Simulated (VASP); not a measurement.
# NbPb3 (Pm-3m) in VASP: notebook

Runs on NbPb3. Level: PBE. Tasks: single point.

Program: VASP 6.6.1. These are calculated values, not measurements. Logs are shortened: lines on timing, memory, paths and dates and some standing lists are left out, and cuts for length are marked.

## 1. The cell of the first run

The structure is cubic, space group Pm-3m (No. 221). Conventional cell: a = 4.742 Å, b = 4.742 Å, c = 4.742 Å, α = 90.00°, β = 90.00°, γ = 90.00°. Pb (site symmetry 4/mmm) has 8 Pb at 3.35 Å and 4 Nb at 3.35 Å within 4.4 Å. Nb (site symmetry m-3m) has 12 Pb at 3.35 Å within 4.4 Å.

## 2. Single point, PBE

Input file INCAR:

```
PREC = Accurate
ENCUT = 500
EDIFF = 1E-6
ISMEAR = -1
SIGMA = 0.05
LREAL = False
LASPH = True
NELM = 120
ALGO = Normal
ISIF = 2
LWAVE = False
LCHARG = True
GGA = PE
LELF = True
LVHAR = True
NBANDS = 36
GGA_COMPAT = False
```

Input file KPOINTS:

```
Automatic mesh
0
Gamma
  4 4 4
```

Input file POSCAR:

```
NbPb3
1.0
    4.7416032659      0.0000000000      0.0000000000
    0.0000000000      4.7416032659      0.0000000000
    0.0000000000      0.0000000000      4.7416032659
Pb Nb
3 1
Direct
    0.0000000000      0.0000000000      0.0000000000
    0.0000000000      0.5000000000      0.5000000000
    0.5000000000      0.0000000000      0.5000000000
    0.5000000000      0.5000000000      0.0000000000
```

Potentials or basis: VASP PAW PBE potentials, release 64 (Pb_d, Nb_sv).

The run is started by

```
> cat potpaw_PBE.64/Pb_d/POTCAR potpaw_PBE.64/Nb_sv/POTCAR > POTCAR
> mpirun -np 1 vasp_std > vasp.out
```

OUTCAR:

```text
PREC = Accurate
   ENCUT = 500
   EDIFF = 1E-6
   ISMEAR = -1
   LREAL = False
   LASPH = True
   NELM = 120
   ISIF = 2
   GGA = PE

 ion  position               nearest neighbor table
   1  0.000  0.000  0.000-   2 3.35   3 3.35   4 3.35   2 3.35   3 3.35   2 3.35   4 3.35   2 3.35
                             3 3.35   4 3.35   3 3.35   4 3.35
   2  0.000  0.500  0.500-   1 3.35   3 3.35   4 3.35   1 3.35   4 3.35   1 3.35   3 3.35   1 3.35
                             3 3.35   4 3.35   4 3.35   3 3.35
   3  0.500  0.000  0.500-   1 3.35   2 3.35   4 3.35   1 3.35   4 3.35   2 3.35   4 3.35   4 3.35
                             1 3.35   2 3.35   1 3.35   2 3.35
   4  0.500  0.500  0.000-   1 3.35   2 3.35   3 3.35   2 3.35   3 3.35   1 3.35   3 3.35   3 3.35
                             1 3.35   2 3.35   2 3.35   1 3.35

  LATTYP: Found a simple cubic cell.
 ALAT       =     4.7416032659

  Lattice vectors:

 A1 = (   4.7416032659,   0.0000000000,   0.0000000000)
 A2 = (   0.0000000000,   4.7416032659,   0.0000000000)
 A3 = (   0.0000000000,   0.0000000000,   4.7416032659)

Analysis of symmetry for initial positions (statically):
=====================================================================
 Subroutine PRICEL returns:
 Original cell was already a primitive cell.

 Routine SETGRP: Setting up the symmetry group for a
 simple cubic supercell.

 Subroutine GETGRP returns: Found 48 space group operations
 (whereof 16 operations were pure point group operations)
 out of a pool of 48 trial point group operations.

The static configuration has the point symmetry D_4h.
 The point group associated with its full space group is O_h .

Analysis of symmetry for dynamics (positions and initial velocities):
=====================================================================
 Subroutine PRICEL returns:
 Original cell was already a primitive cell.

 Routine SETGRP: Setting up the symmetry group for a
 simple cubic supercell.

 Subroutine GETGRP returns: Found 48 space group operations
 (whereof 16 operations were pure point group operations)
 out of a pool of 48 trial point group operations.

The dynamic configuration has the point symmetry D_4h.
 The point group associated with its full space group is O_h .

 Subroutine INISYM returns: Found 48 space group operations
 (whereof 16 operations are pure point group operations),
 and found     1 'primitive' translations

----------------------------------------------------------------------------------------

                                     Primitive cell

  volume of cell :     106.6045

  direct lattice vectors                    reciprocal lattice vectors
     4.741603266  0.000000000  0.000000000     0.210899129  0.000000000  0.000000000
     0.000000000  4.741603266  0.000000000     0.000000000  0.210899129  0.000000000
     0.000000000  0.000000000  4.741603266     0.000000000  0.000000000  0.210899129

  length of vectors
     4.741603266  4.741603266  4.741603266     0.210899129  0.210899129  0.210899129

  position of ions in fractional coordinates (direct lattice)
     0.000000000  0.000000000  0.000000000
     0.000000000  0.500000000  0.500000000
     0.500000000  0.000000000  0.500000000
     0.500000000  0.500000000  0.000000000

  ion indices of the primitive-cell ions
   primitive index   ion index
                 1           1
                 2           2
                 3           3
                 4           4

----------------------------------------------------------------------------------------

 KPOINTS: Automatic mesh

Automatic generation of k-mesh.
 Grid dimensions read from file:
 generate k-points for:    4    4    4

 Generating k-lattice:

  Cartesian coordinates                     Fractional coordinates (reciprocal lattice)
     0.052724782  0.000000000  0.000000000     0.250000000  0.000000000  0.000000000
     0.000000000  0.052724782  0.000000000     0.000000000  0.250000000  0.000000000
     0.000000000  0.000000000  0.052724782     0.000000000  0.000000000  0.250000000

  Length of vectors
     0.052724782  0.052724782  0.052724782

  Shift w.r.t. Gamma in fractional coordinates (k-lattice)
     0.000000000  0.000000000  0.000000000

 Subroutine IBZKPT returns following result:
 ===========================================

 Found     10 irreducible k-points:

 Following reciprocal coordinates:
            Coordinates               Weight
  0.000000  0.000000  0.000000      1.000000
  0.250000  0.000000  0.000000      6.000000
  0.500000  0.000000  0.000000      3.000000
  0.250000  0.250000  0.000000     12.000000
  0.500000  0.250000  0.000000     12.000000
  0.500000  0.500000  0.000000      3.000000
  0.250000  0.250000  0.250000      8.000000
  0.500000  0.250000  0.250000     12.000000
  0.500000  0.500000  0.250000      6.000000
  0.500000  0.500000  0.500000      1.000000
   k-points           NKPTS =     10   k-points in BZ     NKDIM =     10   number of bands    NBANDS=     36
   number of dos      NEDOS =    301   number of ions     NIONS =      4
   total plane-waves  NPLWV =  46656
   dimension x,y,z NGX =    36 NGY =   36 NGZ =   36
   dimension x,y,z NGXF=    72 NGYF=   72 NGZF=   72
   ions per type =               3   1
   NGX,Y,Z   is equivalent  to a cutoff of  12.62, 12.62, 12.62 a.u.
   NGXF,Y,Z  is equivalent  to a cutoff of  25.24, 25.24, 25.24 a.u.
 SYSTEM =  unknown system
   PREC   = accura    normal or accurate (medium, high low for compatibility)
   ISTART =      0    job   : 0-new  1-cont  2-samecut
   ICHARG =      2    charge: 1-file 2-atom 10-const
   ISPIN  =      1    spin polarized calculation?
   LNONCOLLINEAR =      F non collinear calculations
   LSORBIT =      F    spin-orbit coupling
   LASPH  =      T    aspherical Exc in radial PAW
   ENCUT  =  500.0 eV  36.75 Ry    6.06 a.u.   8.65  8.65  8.65*2*pi/ulx,y,z
   NELM   =    120;   NELMIN=  2; NELMDL= -5     # of ELM steps
   EDIFF  = 0.1E-05   stopping-criterion for ELM
   LREAL  =      F    real-space projection
   EDIFFG = 0.1E-04   stopping-criterion for IOM
   NSW    =      0    number of steps for IOM
   IBRION =     -1    ionic relax: 0-MD 1-quasi-New 2-CG
   NFREE  =      0    steps in history (QN), initial steepest desc. (CG)
   ISIF   =      2    stress and relaxation
   ISYM   =      2    0-nonsym 1-usesym 2-fastsym
   POTIM  = 0.5000    time-step for ionic-motion
   TEBEG  =    0.0;   TEEND  =   0.0 temperature during run
   PSTRESS=    0.0 pullay stress
   NELECT =      55.0000    total number of electrons
   NUPDOWN=      -1.0000    fix difference up-down
   EMIN   =  10.00;   EMAX   =-10.00  energy-range for DOS
   EFERMI =   0.00;   METHOD = LEGACY
   ISMEAR =    -1;   SIGMA  =   0.05  broadening in eV -4-tet -1-fermi 0-gaus
   EFERMI_NEDOS =   21; number of points for ismear=-14 and -15
   IALGO  =     38    algorithm
   IMIX   =      4    mixing-type and parameters
     AMIX     =   0.40;   BMIX     =  1.00
     AMIX_MAG =   1.60;   BMIX_MAG =  1.00
  volume/ion in A,a.u.               =      26.65       179.85
  Fermi-wavevector in a.u.,A,eV,Ry     =   1.313017  2.481243 23.456647  1.724015
  Thomas-Fermi vector in A             =   2.443370
   LORBIT       =      0    0 simple, 1 ext, 2 COOP (PROOUT), +10 PAW based schemes
   GGA     = PE    functional components
   LHFCALC =     F    Hartree Fock is set to
   AEXX    =    0.0000 exact exchange contribution
   IVDW    =     0    specifies the selected vdW correction
   LEPSILON=     F    determine dielectric tensor
   LRPA    =     F    only Hartree local field effects (RPA)
 non-spin polarized calculation
  energy-cutoff  :      500.00
  volume of cell :      106.60
 maximum number of plane-waves:      2730
 NGX is ok and might be reduce to    36
   NGX = 17   NGY = 17   NGZ = 17

 number of electron      54.9999995 magnetization

 Free energy of the ion-electron system (eV)
  ---------------------------------------------------
  ext. energy  EPLUGINS =         0.00000000
  ---------------------------------------------------
  free energy    TOTEN  =       -18.21533907 eV

  energy without entropy =      -18.14577412  energy(sigma->0) =      -18.18055660

 E-fermi :   8.4276     XC(G=0): -10.7488

 val. band max:        8.3758538912   @ k =   0.5000   0.2500   0.2500
 cond. band min:       8.4374480594   @ k =   0.5000   0.2500   0.0000
 fundamental gap:      0.0615941682
 Fermi energy:         8.4276008430

 k-point     1 :       0.0000    0.0000    0.0000
  band No.  band energies     occupation
      1     -47.1886      2.00000
      2     -23.2310      2.00000
      3     -23.2310      2.00000
      4     -23.2310      2.00000
      5      -8.7825      2.00000
      6      -8.7735      2.00000
[... 28 lines left out ...]
     35      12.9361      0.00000
     36      12.9361      0.00000

 k-point     2 :       0.2500    0.0000    0.0000
  band No.  band energies     occupation
      1     -47.1886      2.00000
      2     -23.2334      2.00000
      3     -23.2311      2.00000
      4     -23.2311      2.00000
      5      -8.7624      2.00000
      6      -8.7266      2.00000
[... 28 lines left out ...]
     35      11.9832      0.00000
     36      12.7664      0.00000

 k-point     3 :       0.5000    0.0000    0.0000
  band No.  band energies     occupation
      1     -47.1885      2.00000
      2     -23.2358      2.00000
      3     -23.2312      2.00000
      4     -23.2312      2.00000
      5      -8.7506      2.00000
      6      -8.6434      2.00000
[... 28 lines left out ...]
     35      14.0139      0.00000
     36      14.0262      0.00000
[... 196 lines left out ...]
 k-point     9 :       0.5000    0.5000    0.2500
  band No.  band energies     occupation
      1     -47.1884      2.00000
      2     -23.2345      2.00000
      3     -23.2345      2.00000
      4     -23.2327      2.00000
      5      -8.6378      2.00000
      6      -8.6378      2.00000
[... 28 lines left out ...]
     35      13.5222      0.00000
     36      14.7840      0.00000

 k-point    10 :       0.5000    0.5000    0.5000
  band No.  band energies     occupation
      1     -47.1884      2.00000
      2     -23.2341      2.00000
      3     -23.2341      2.00000
      4     -23.2341      2.00000
      5      -8.6675      2.00000
      6      -8.6675      2.00000
[... 28 lines left out ...]
     35      15.0097      0.00000
     36      15.0097      0.00000

------------------------ aborting loop because EDIFF is reached ----------------------------------------

  FORCE on cell =-STRESS in cart. coord.  units (eV):
  Direction    XX          YY          ZZ          XY          YZ          ZX
  --------------------------------------------------------------------------------------
  -------------------------------------------------------------------------------------
  Total       -0.0406478     -0.0406478     -0.0406478      0.0000000      0.0000000     -0.0000000
  in kB       -0.6109028     -0.6109028     -0.6109028      0.0000000      0.0000000     -0.0000000
  external PRESSURE =      -0.6109028 kB  Pullay stress =       0.0000000 kB

 VOLUME and BASIS-vectors are now :
 -----------------------------------------------------------------------------
  energy-cutoff  :      500.00
  volume of cell :      106.60
      direct lattice vectors                 reciprocal lattice vectors
     4.741603266  0.000000000  0.000000000     0.210899129  0.000000000  0.000000000
     0.000000000  4.741603266  0.000000000     0.000000000  0.210899129  0.000000000
     0.000000000  0.000000000  4.741603266     0.000000000  0.000000000  0.210899129

 POSITION                                       TOTAL-FORCE (eV/Angst)
 -----------------------------------------------------------------------------------
      0.00000      0.00000      0.00000         0.000000      0.000000      0.000000
      0.00000      2.37080      2.37080         0.000000      0.000000      0.000000
      2.37080      0.00000      2.37080         0.000000      0.000000      0.000000
      2.37080      2.37080      0.00000         0.000000      0.000000      0.000000
 -----------------------------------------------------------------------------------
    total drift:                                0.000000      0.000000      0.000000

  FREE ENERGIE OF THE ION-ELECTRON SYSTEM (eV)
  ---------------------------------------------------
  free  energy   TOTEN  =       -18.2153390696 eV

  energy  without entropy=      -18.1457741205  energy(sigma->0) =      -18.18055660
```

Wall time 34 s (1 thread of Intel Xeon 8481C, shared host); peak memory 0.21 GiB.

What came out:

| Item | Value |
| --- | --- |
| Free energy | -18.2153 eV |
| Pressure | -0.1 GPa |
| Band gap on the k mesh | zero (an odd number of electrons rules out a gap without spin polarisation) |

Caveat: spin-orbit coupling is left out, which moves the levels of the heavy elements.

## 3. Single point, PBE

Input file INCAR:

```
SYSTEM = NbPb3
  PREC = Accurate
  ENCUT = 500
  EDIFF = 1E-6
  ISMEAR = -1
  SIGMA = 0.05
  LREAL = .FALSE.
  LASPH = .TRUE.
  NELM = 120
  ALGO = Normal
  ISIF = 2
  LWAVE = .FALSE.
  LCHARG = .FALSE.
  GGA = PE
  NBANDS = 36
  GGA_COMPAT = .FALSE.
```

Input file KPOINTS:

```
regular mesh
0
G
  4 4 4
  0 0 0
```

POSCAR is that of step 2.

Potentials or basis: VASP PAW PBE potentials, release 64 (Pb_d, Nb_sv).

The run is started by

```
> cat potpaw_PBE.64/Pb_d/POTCAR potpaw_PBE.64/Nb_sv/POTCAR > POTCAR
> mpirun -np 1 vasp_std > vasp.out
```

Run time: 34 s. Hardware: 1 thread of Intel Xeon (Emerald Rapids), shared host; peak memory 0.21 GiB.

The run converged. Its results:

```yaml
Free_energy: -18.2153 eV
Pressure: -0.1 GPa
Band_gap_on_the_k_mesh: zero (an odd number of electrons rules out a gap without spin polarisation)
```

Levels at points of the mesh, in eV from the Fermi level:
```csv
k point,band 24,band 25,band 26,band 27,band 28,band 29,band 30,band 31
"(0.00, 0.00, 0.00)",-2.90,-2.90,-0.07,-0.07,-0.07,0.20,0.20,1.10
"(0.50, 0.00, 0.00)",-2.60,-2.02,-0.99,-0.08,0.04,0.04,0.46,1.05
"(0.50, 0.50, 0.00)",-1.70,-1.70,-1.00,0.10,0.15,0.43,0.43,0.55
"(0.50, 0.50, 0.50)",-3.58,-3.58,-3.58,0.20,0.36,0.36,0.80,0.80
```

Caveat: spin-orbit coupling is left out, which moves the levels of the heavy elements.

The gap in the log of VASP goes by the Fermi energy; the results here count the filled bands.